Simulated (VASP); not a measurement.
TlCl (CsCl type) is relaxed at rising pressure, each step from the one before. Symmetry mostly holds the structure type, and other phases were not tried. The mesh follows the cell, and a change of mesh leaves a small step in the series.

Input:

```
TlCl
1.0
    3.89326     0.00000     0.00000
    0.00000     3.89326     0.00000
    0.00000     0.00000     3.89326
Tl Cl
1 1
Direct
  0.00000   0.00000   0.00000
  0.50000   0.50000   0.50000
```

All values below come from PBE GGA, VASP's PBE PAW potentials (set 64) (plane waves; VASP). Numerical set-up: 500 eV cut-off, 7×7×7 Γ-centred mesh, Gaussian smearing of 0.050 eV (at 45 GPa, first-order Methfessel–Paxton smearing of 0.1 eV), potentials Tl_d Cl.

| P (GPa) | V (Å³/atom) | H − H(0) (eV/atom) | space group | k-mesh |
|---|---|---|---|---|
| 0 | 29.51 | 0.000 | Pm-3m | 7×7×7 |
| 5 | 25.43 | 0.850 | Pm-3m | 7×7×7 |
| 10 | 23.21 | 1.607 | Pm-3m | 7×7×7 |
| 20 | 20.63 | 2.970 | Pm-3m | 8×8×8 |
| 30 | 19.04 | 4.207 | Pm-3m | 8×8×8 |
| 45 | 17.42 | 5.909 | Pm-3m | 11×11×11 |

Pressures at which the relaxation failed are left out.
